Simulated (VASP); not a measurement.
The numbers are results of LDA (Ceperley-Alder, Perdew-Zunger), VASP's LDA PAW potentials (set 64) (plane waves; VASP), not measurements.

The input files of a VASP run:

### INCAR
```
# general
SYSTEM = Be
PREC   = Accurate
ENCUT  = 240
LREAL  = .FALSE.
LASPH  = .TRUE.

# electronic loop
EDIFF  = 1E-6
NELM   = 100
ALGO   = Normal

# smearing
ISMEAR = 0
SIGMA  = 0.5

# ions
ISIF   = 2

# output
LWAVE  = .FALSE.
LCHARG = .FALSE.
```

### KPOINTS
```
Automatic mesh
0
Gamma
2 2 1
0 0 0
```

POSCAR:
```
Be
1.0
  2.3164170000   0.0000000000   0.0000000000
 -1.1582080000   4.1698530000   0.0000000000
  0.0000000000   0.0000000000  24.0302000000
Be
12
Cartesian
  0.0000014528   2.4568648780   6.9999972600
  1.1582089482   3.7375393204   8.4328940558
  1.1582098371   1.4917607409   8.7194061304
  0.0000003324   2.7724351832  10.1523029262
  0.0000012214   0.5266566038  10.4389111216
  1.1582087167   1.8073310461  11.8718079174
  0.0000004474   3.7314096365  12.1583920826
  0.0000001010   0.8422269089  13.5912888784
  1.1582088317   2.7663054993  13.8778009530
  0.0000004853   4.0469757718  15.3106977488
  0.0000002160   1.8012013622  15.5973059442
  1.1582088695   3.0818716347  17.0302027400
```

POTCAR, in this order: Be (LDA.64 set). Program: vasp_std.

The resulting files:

File OUTCAR:
```
 ion  position               nearest neighbor table
   1  0.295  0.589  0.291-   2 2.24   2 2.24   3 2.29   3 2.29
   2  0.948  0.896  0.351-   5 2.22   1 2.24   1 2.24   3 2.26   3 2.26   3 2.26   4 2.29   4 2.29
  LATTYP: Found a base centered orthorhombic cell.
 ALAT       =     2.3164170000
 B/A-ratio  =     3.6002610929
 C/A-ratio  =    10.3738661908
 Subroutine PRICEL returns:
 Original cell was already a primitive cell.
 Subroutine GETGRP returns: Found  4 space group operations
The static configuration has the point symmetry C_1h.
 The point group associated with its full space group is C_2h.
The dynamic configuration has the point symmetry C_1h.
 Subroutine INISYM returns: Found  4 space group operations
 Subroutine IBZKPT returns following result:
 Found      3 irreducible k-points:

 Following reciprocal coordinates:
            Coordinates               Weight
  0.000000  0.000000  0.000000      1.000000
  0.500000  0.000000  0.000000      2.000000
  0.000000  0.500000  0.000000      1.000000
   k-points           NKPTS =      3   k-points in BZ     NKDIM =      3   number of bands    NBANDS=     19
   number of dos      NEDOS =    301   number of ions     NIONS =     12
   total plane-waves  NPLWV =  36288
   dimension x,y,z NGX =    12 NGY =   24 NGZ =  126
   dimension x,y,z NGXF=    24 NGYF=   48 NGZF=  252
   ions per type =              12
   PREC   = accura    normal or accurate (medium, high low for compatibility)
   ISTART =      0    job   : 0-new  1-cont  2-samecut
   ICHARG =      2    charge: 1-file 2-atom 10-const
   ISPIN  =      1    spin polarized calculation?
   LNONCOLLINEAR =      F non collinear calculations
   LSORBIT =      F    spin-orbit coupling
   INIWAV =      1    electr: 0-lowe 1-rand  2-diag
   ENCUT  =  240.0 eV  17.64 Ry    4.20 a.u.   2.93  5.47 30.35*2*pi/ulx,y,z
   NELM   =    100;   NELMIN=  2; NELMDL= -5     # of ELM steps
   EDIFF  = 0.1E-05   stopping-criterion for ELM
   LREAL  =      F    real-space projection
   NLSPLINE    = F    spline interpolate recip. space projectors
   LMAXMIX     =    2 max onsite mixed and CHGCAR
   VOSKOWN=      0    Vosko Wilk Nusair interpolation
   EDIFFG = 0.1E-04   stopping-criterion for IOM
   NSW    =      0    number of steps for IOM
   NBLOCK =      1;   KBLOCK =      1    inner block; outer block
   IBRION =     -1    ionic relax: 0-MD 1-quasi-New 2-CG
   NFREE  =      0    steps in history (QN), initial steepest desc. (CG)
   ISIF   =      2    stress and relaxation
   ISYM   =      2    0-nonsym 1-usesym 2-fastsym
   TEIN   =    0.0    initial temperature
   TEBEG  =    0.0;   TEEND  =   0.0 temperature during run
   SMASS  =  -3.00    Nose mass-parameter (am)
   PSTRESS=    0.0 pullay stress
   NELECT =      24.0000    total number of electrons
   EFERMI =   0.00;   METHOD = LEGACY
   ISMEAR =     0;   SIGMA  =   0.50  broadening in eV -4-tet -1-fermi 0-gaus
   IALGO  =     38    algorithm
   LDIAG  =      T    sub-space diagonalisation (order eigenvalues)
   IMIX   =      4    mixing-type and parameters
     AMIX     =   0.40;   BMIX     =  1.00
     AMIX_MAG =   1.60;   BMIX_MAG =  1.00
     AMIN     =   0.10
   GGA     = CA    functional components
   VOSKOWN =     0    Vosko Wilk Nusair interpolation
   LHFCALC =     F    Hartree Fock is set to
   LHFONE  =     F    Hartree Fock one center treatment
   AEXX    =    0.0000 exact exchange contribution
   IVDW    =     0    specifies the selected vdW correction
   LEPSILON=     F    determine dielectric tensor
   LRPA    =     F    only Hartree local field effects (RPA)
  energy-cutoff  :      240.00
  volume of cell :      232.11
      direct lattice vectors                 reciprocal lattice vectors
     2.316417000  0.000000000  0.000000000     0.431701201  0.119908252  0.000000000
    -1.158208000  4.169853000  0.000000000     0.000000000  0.239816607  0.000000000
...
```

File OSZICAR:
```
       N       E                     dE             d eps       ncg     rms          rms(c)
DAV:   1     0.273630179337E+02    0.27363E+02   -0.59511E+03   130   0.510E+02
DAV:   2    -0.465961317802E+02   -0.73959E+02   -0.68728E+02   164   0.124E+02
DAV:   3    -0.502844304916E+02   -0.36883E+01   -0.36540E+01   153   0.294E+01
DAV:   4    -0.503552420550E+02   -0.70812E-01   -0.70731E-01   172   0.396E+00
DAV:   5    -0.503567825339E+02   -0.15405E-02   -0.15403E-02   161   0.502E-01    0.503E+00
DAV:   6    -0.471092164473E+02    0.32476E+01   -0.13279E+01   131   0.952E+00    0.258E+00
DAV:   7    -0.468724672866E+02    0.23675E+00   -0.99451E-01   137   0.488E+00    0.157E+00
DAV:   8    -0.467513883864E+02    0.12108E+00   -0.60125E-01   140   0.230E+00    0.578E-01
DAV:   9    -0.467412347436E+02    0.10154E-01   -0.16412E-01   131   0.131E+00    0.243E-01
DAV:  10    -0.467340777038E+02    0.71570E-02   -0.38214E-02   140   0.674E-01    0.113E-01
DAV:  11    -0.467344885149E+02   -0.41081E-03   -0.23808E-03   142   0.233E-01    0.430E-02
DAV:  12    -0.467352266303E+02   -0.73812E-03   -0.54898E-04   134   0.974E-02    0.204E-02
DAV:  13    -0.467354482382E+02   -0.22161E-03   -0.25539E-04   148   0.445E-02    0.120E-02
DAV:  14    -0.467356461201E+02   -0.19788E-03   -0.77230E-05   126   0.221E-02    0.562E-03
DAV:  15    -0.467357022743E+02   -0.56154E-04   -0.31514E-05   131   0.122E-02    0.305E-03
DAV:  16    -0.467357452653E+02   -0.42991E-04   -0.60697E-06   116   0.631E-03    0.250E-03
DAV:  17    -0.467358011075E+02   -0.55842E-04   -0.72477E-06   113   0.592E-03    0.115E-03
DAV:  18    -0.467358345376E+02   -0.33430E-04   -0.20532E-06    97   0.300E-03    0.615E-04
DAV:  19    -0.467358470296E+02   -0.12492E-04   -0.68724E-07    97   0.168E-03    0.280E-04
DAV:  20    -0.467358496041E+02   -0.25745E-05   -0.15959E-07    97   0.924E-04    0.941E-05
DAV:  21    -0.467358498102E+02   -0.20610E-06   -0.13080E-08    81   0.409E-04
   1 F= -.46735850E+02 E0= -.46550440E+02  d E =-.370820E+00
```

OUTCAR:
```
------------------------ aborting loop because EDIFF is reached ----------------------------------------
  FORCE on cell =-STRESS in cart. coord.  units (eV):
  Direction    XX          YY          ZZ          XY          YZ          ZX
  --------------------------------------------------------------------------------------
  Total        0.4449374    -16.3043165    -14.1698307     -0.0000020      1.5609364      0.0000002
  in kB        3.0712463   -112.5429529    -97.8093497     -0.0000135     10.7745943      0.0000013
  external PRESSURE =     -69.0936854 kB  Pullay stress =       0.0000000 kB
  volume of cell :      232.11
      direct lattice vectors                 reciprocal lattice vectors
     2.316417000  0.000000000  0.000000000     0.431701201  0.119908252  0.000000000
    -1.158208000  4.169853000  0.000000000     0.000000000  0.239816607  0.000000000
     0.000000000  0.000000000 24.030200000     0.000000000  0.000000000  0.041614302
 POSITION                                       TOTAL-FORCE (eV/Angst)
 -----------------------------------------------------------------------------------
      0.00000      2.45686      7.00000         0.000000      0.004307      1.465147
      1.15821      3.73754      8.43289        -0.000000     -0.132290      0.051299
      1.15821      1.49176      8.71941        -0.000000     -0.137357      0.061882
      0.00000      2.77244     10.15230         0.000000      0.208650     -0.609936
      0.00000      0.52666     10.43891        -0.000000     -0.176179      0.231722
      1.15821      1.80733     11.87181         0.000000      0.126110     -0.476711
      0.00000      3.73141     12.15839        -0.000000     -0.126110      0.476711
      0.00000      0.84223     13.59129         0.000000      0.176179     -0.231722
      1.15821      2.76631     13.87780        -0.000000     -0.208650      0.609936
      0.00000      4.04698     15.31070         0.000000      0.137357     -0.061882
      0.00000      1.80120     15.59731         0.000000      0.132290     -0.051299
      1.15821      3.08187     17.03020        -0.000000     -0.004307     -1.465147
 -----------------------------------------------------------------------------------
    total drift:                                0.000017      0.000537      0.009834
  FREE ENERGIE OF THE ION-ELECTRON SYSTEM (eV)
  ---------------------------------------------------
  free  energy   TOTEN  =       -46.7358498102 eV

  energy  without entropy=      -46.3650297665  energy(sigma->0) =      -46.55043979
```
(Selected blocks of OUTCAR.)

The 2×2×1 mesh is far too coarse for this metal and the 0.5 eV smearing is wide, so the energy, forces and stress are not converged, though the electronic loop is. At this cut-off the stress also carries a Pulay error, which pulls relaxed volumes low. The cell holds a wide vacuum, so values per volume refer to the whole cell.

The cell is a slab of ordinary hexagonal close-packed beryllium with vacuum, slightly strained and not relaxed.
